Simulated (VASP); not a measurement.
```
Ni
1.0
    0.00000     1.73813     1.73813
    1.73813     0.00000     1.73813
    1.73813     1.73813     0.00000
Ni
1
Direct
  0.00000   0.00000   0.00000
```
Starting moments (μB, in the order of the record's atoms Ni): 0.8.

The numbers are results of r2SCAN meta-GGA, VASP's PBE PAW potentials (set 64) (plane waves; VASP 6.6.1), not measurements. Settings: 480 eV cut-off, 22×22×22 Γ-centred mesh, first-order Methfessel-Paxton smearing of 0.10 eV, potentials Ni.

Each row applies one change to this cell, which was relaxed at other settings and keeps the small stress of the first row; at a fixed cut-off the stress holds a Pulay part, so it need not integrate to ΔE exactly. Stress is in GPa, positive when the cell is compressed.

```csv
change,ΔE (meV/atom),σxx,σyy,σzz,"largest shear component, with its sign (GPa)",largest force (eV/Å),moment (μB)
none,0.0,0.41,0.41,0.41,0.00,0.000,0.73
biaxial strain of +0.5 % in the xy plane,0.3,-1.89,-1.89,-1.25,0.00,0.000,0.73
biaxial strain of -0.5 % in the xy plane,1.2,2.85,2.85,2.18,0.00,0.000,0.72
biaxial strain of +1.0 % in the xy plane,2.1,-3.96,-3.96,-2.73,0.00,0.000,0.74
biaxial strain of -1.0 % in the xy plane,4.0,5.44,5.44,4.05,0.00,0.000,0.71
biaxial strain of +1.5 % in the xy plane,5.4,-6.02,-6.02,-4.24,0.00,0.000,0.75
biaxial strain of -1.5 % in the xy plane,___,___,___,___,___,___,___
biaxial strain of +2.0 % in the xy plane,10.0,-7.98,-7.98,-5.69,0.00,0.000,0.75
biaxial strain of -2.0 % in the xy plane,14.8,11.13,11.13,8.10,0.00,0.000,0.70
biaxial strain of +2.5 % in the xy plane,15.9,-9.84,-9.84,-7.07,0.00,0.000,0.76
biaxial strain of -2.5 % in the xy plane,23.0,14.32,14.32,10.30,0.00,0.000,0.69
biaxial strain of +3.0 % in the xy plane,23.0,-11.61,-11.61,-8.37,0.00,0.000,0.76
biaxial strain of -3.0 % in the xy plane,___,___,___,___,___,___,___
```

**Question.** Complete the blanks.

**Answer.** 
- biaxial strain of -3.0 % in the xy plane, ΔE (meV/atom): 33.1
- biaxial strain of -3.0 % in the xy plane, σxx: 17.63
- biaxial strain of -3.0 % in the xy plane, σyy: 17.63
- biaxial strain of -3.0 % in the xy plane, σzz: 12.51
- biaxial strain of -3.0 % in the xy plane, largest shear component, with its sign (GPa): 0.00
- biaxial strain of -3.0 % in the xy plane, largest force (eV/Å): 0.000
- biaxial strain of -3.0 % in the xy plane, moment (μB): 0.69
- biaxial strain of -1.5 % in the xy plane, ΔE (meV/atom): 8.5
- biaxial strain of -1.5 % in the xy plane, σxx: 8.20
- biaxial strain of -1.5 % in the xy plane, σyy: 8.20
- biaxial strain of -1.5 % in the xy plane, σzz: 6.04
- biaxial strain of -1.5 % in the xy plane, largest shear component, with its sign (GPa): 0.00
- biaxial strain of -1.5 % in the xy plane, largest force (eV/Å): 0.000
- biaxial strain of -1.5 % in the xy plane, moment (μB): 0.70

Failed runs are left out, and for metals the shear rows, which the mesh's noise covers.

The compound is Ni in the fcc structure. The spin order is the one that the start imposed; others were not tried in this run.
